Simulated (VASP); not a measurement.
VASP runs on MnSb (a trial cell in the zincblende structure, space group F-43m) share one base input (PBE GGA, plane waves, VASP's PBE PAW potentials (set 64)) and change the settings named in each case.

File POSCAR:
```
MnSb
1
    0.0000000000     3.1003300000     3.1003300000
    3.1003300000     0.0000000000     3.1003300000
    3.1003300000     3.1003300000     0.0000000000
Sb Mn
1 1
Direct
  0.2500000000   0.2500000000   0.2500000000
  0.0000000000   0.0000000000   0.0000000000
```

File KPOINTS:
```
Automatic
0
G
9 9 9
```

### INCAR
```
SYSTEM = MnSb
LASPH = .TRUE.   ! aspherical one-centre terms
LORBIT = 10
EDIFF = 1E-6
MAGMOM = 0.0 4.0
LMAXMIX = 4   ! l cut-off of mixed one-centre charges
ALGO = Normal   ! blocked Davidson
ISIF = 2
ISMEAR = 1   ! Methfessel-Paxton
GGA = PE
NELM = 100   ! most electronic steps
LWAVE = .FALSE.
ISPIN = 2   ! spin-polarised
PREC = Accurate
SIGMA = 0.1
LCHARG = .FALSE.
LREAL = .FALSE.   ! projection in real space or not
ENCUT = 400
```

POTCAR, in this order: Sb Mn_pv (PBE.64 set). Program: vasp_std.

```csv
change,E(σ→0) (eV/atom),−TS (eV),irreducible k-points
base run,-6.1418,0.0012,35
KPOINTS 3×3×3 Monkhorst-Pack mesh,-6.1555,-0.0054,4
KPOINTS 6×6×6 Monkhorst-Pack mesh,-6.1400,0.0000,28
KPOINTS 7×7×7 Monkhorst-Pack mesh,-6.1367,-0.0009,20
KPOINTS 11×11×11 Monkhorst-Pack mesh,-6.1401,0.0000,56
```

The differences between these rows are k-mesh error, not physics. The energy does not converge monotonically: the 7×7×7 mesh lies further from the 11×11×11 value than the 6×6×6 mesh does.

The moments were started parallel, and other spin orders were not tried in this run. Unless said otherwise, spin-orbit coupling is left out, though it shifts the bands of the heavy elements here.

Left out are runs that ran out of time, are held back, or changed the cell or the kind of run, fixed moments of cells without a moment, rows past the twelfth, gaps on odd meshes, pressures of charged cells and columns that move by less than the noise.

The structure was generated: MnSb was put into the zincblende type (F-43m), which need not be its known phase. The cell was not relaxed at this level.
